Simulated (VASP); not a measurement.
The system is Cu3F.

```
Cu F
1.0
     3.84850    0.00000    0.00000
    -1.92425    3.33290    0.00000
     0.00000    0.00000    4.40606
Cu F
3 1
Direct
  0.33333 0.66667 0.00000
  0.00000 0.00000 0.00000
  0.66667 0.33333 0.00000
  0.00000 0.00000 0.50000
```

The cell was built by a generator and needn't be a form met in nature.

| Item | Value |
| --- | --- |
| Program | VASP 6.6.1 |
| Task | relaxation of cell and atoms |
| Functional | PBE |
| Potentials or basis | VASP PAW PBE potentials, release 64 (Cu, F) |
| Cutoff | 600 eV |
| k mesh | 8 × 8 × 6 |
| Occupations | gaussian, width 0.05 eV |
| Spin | no spin polarisation |

At the start: pressure 23.6 GPa; volume 14.13 Å³/atom.

Q: Where does the relaxation end?

A: Over 10 steps the energy falls by 358.9 meV/atom and the volume is 15.92 Å³/atom (+12.7 %); space group P6/mmm (No. 191, to 0.05 Å).

The path:
```tsv
step	energy change (eV)	largest force (eV/Å)	pressure (GPa)	volume (Å³)
1	0.0000	0.0000	23.58	56.51
2	-1.1289	0.0000	-7.81	74.46
3	-1.2870	0.0000	-2.77	68.13
4	-1.2879	0.0000	-2.95	68.44
5	-1.3868	0.0000	-1.69	66.02
6	-1.4321	0.0000	-0.17	63.77
7	-1.4341	0.0000	0.83	62.91
8	-1.4346	0.0000	0.61	63.17
9	-1.4345	0.0000	0.41	63.27
10	-1.4357	0.0000	-0.03	63.68
```

Final structure:
```cif
data_structure
_symmetry_space_group_name_H-M 'P 1'
_symmetry_Int_Tables_number 1
_cell_length_a 4.3048
_cell_length_b 4.3048
_cell_length_c 3.9683
_cell_angle_alpha 90.000
_cell_angle_beta 90.000
_cell_angle_gamma 120.000
_cell_volume 63.68
loop_
_atom_site_label
_atom_site_type_symbol
_atom_site_fract_x
_atom_site_fract_y
_atom_site_fract_z
_atom_site_occupancy
Cu1 Cu 0.33333 0.66667 0.00000 1
Cu2 Cu 0.00000 0.00000 0.00000 1
Cu3 Cu 0.66667 0.33333 0.00000 1
F1 F 0.00000 0.00000 0.50000 1
```

Caveat: the run has no spin polarisation.

Timing: the PBE cell relaxation behind this (4 atoms in its input) took 10 min of wall time on one MPI rank of AMD EPYC 7R13 (Zen 3). Launch command: `mpirun -np 1 vasp_std > vasp.out`. The host was shared with other jobs.
